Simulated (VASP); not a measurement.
Calculation: PBEsol GGA, VASP's PBE PAW potentials (set 64) (plane waves; VASP).

A VASP calculation is set up with these files.

**INCAR**
```
# general
SYSTEM =ScC
PREC   =Accurate
ENCUT  =520   # plane-wave cut-off (eV)
LREAL  =F   # projection in real space or not
LASPH  =T

# electronic loop
EDIFF  =1E-7   # SCF stop (eV)
NELM   =100
ALGO   =Normal
LMAXMIX=4

# smearing
ISMEAR =-5   # tetrahedra, Bloechl

# functional
GGA    =PS   # PBEsol

# ions
ISIF   =2

# output
LWAVE  =F
LCHARG =T
LORBIT =11   # lm-projected
NEDOS  =601   # DOS grid
```

File POSCAR:
```
ScC
1
    0.0000000000     2.3189639481     2.3189639481
    2.3189639481     0.0000000000     2.3189639481
    2.3189639481     2.3189639481     0.0000000000
Sc C
1 1
Direct
  0.0000000000   0.0000000000   0.0000000000
  0.5000000000   0.5000000000   0.5000000000
```

### KPOINTS
```
Regular mesh
0
Gamma
 15 15 15
0 0 0
```

POTCAR, in this order: Sc_sv C (PBE.64 set). Program: vasp_std.

Problem. Predict the energy per atom (σ→0), band gap (on the k-mesh).

Solution. 
The energy per atom (σ→0) comes out as -8.311 eV/atom and the band gap (on the k-mesh) comes out as none (metal, semimetal or under 0.01 eV).

**OSZICAR**
```
...
DAV:   8    -0.166240688385E+02    0.22359E-01   -0.84167E-02  4100   0.291E+00    0.515E-01
DAV:   9    -0.166223989565E+02    0.16699E-02   -0.23109E-03  3396   0.364E-01    0.281E-01
DAV:  10    -0.166218758204E+02    0.52314E-03   -0.26695E-03  4035   0.455E-01    0.402E-02
DAV:  11    -0.166218760501E+02   -0.22963E-06   -0.50698E-05  4275   0.117E-01    0.166E-02
DAV:  12    -0.166218761472E+02   -0.97099E-07   -0.59602E-06  4299   0.449E-02    0.103E-02
DAV:  13    -0.166218748273E+02    0.13199E-05   -0.31873E-06  4303   0.294E-02    0.972E-04
DAV:  14    -0.166218748860E+02   -0.58719E-07   -0.31378E-08  1935   0.327E-03
   1 F= -.16621875E+02 E0= -.16621875E+02  d E =0.000000E+00
```

The structure was generated: ScC was put into the rock salt type (Fm-3m), which need not be its known phase. It was relaxed first, which changed the volume by -34 %. The electron count is odd and the run is not spin-polarised, which forces a metal.
